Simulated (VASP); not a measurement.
Input:

```
WS2
1.0
    3.15427     0.00000     0.00000
   -1.57714     2.73168     0.00000
    0.00000     0.00000    24.90268
W S
2 4
Direct
  0.66667   0.33333   0.37833
  0.33333   0.66667   0.62167
  0.33333   0.66667   0.44062
  0.33333   0.66667   0.31603
  0.66667   0.33333   0.68397
  0.66667   0.33333   0.55938
```

These are PBE GGA with D3 dispersion (Becke-Johnson damping), VASP's PBE PAW potentials (set 64) (plane waves; VASP) values and carry that method's errors. Numerical set-up: PREC = Normal, EDIFF = 1E-5, 400 eV cut-off, 12×12×1 Γ-centred mesh, Gaussian smearing of 0.050 eV, potentials W_sv S.

Task: The ions and cell shape at fixed volume are relaxed. Predict the relaxed structure.

Result: 
```
WS2
1.0
    3.15585     0.00000     0.00000
   -1.57793     2.73305     0.00000
    0.00000     0.00000    24.87777
W S
2 4
Direct
  0.66667   0.33333   0.37836
  0.33333   0.66667   0.62164
  0.33333   0.66667   0.44166
  0.33333   0.66667   0.31498
  0.66667   0.33333   0.68502
  0.66667   0.33333   0.55834
```

Task: How much energy does the relaxation gain?

Result: The energy (σ→0) changes by -4.3 meV/atom, in 8 ionic steps.

The cell is a sheet with vacuum, built from WS2 (2H layered).
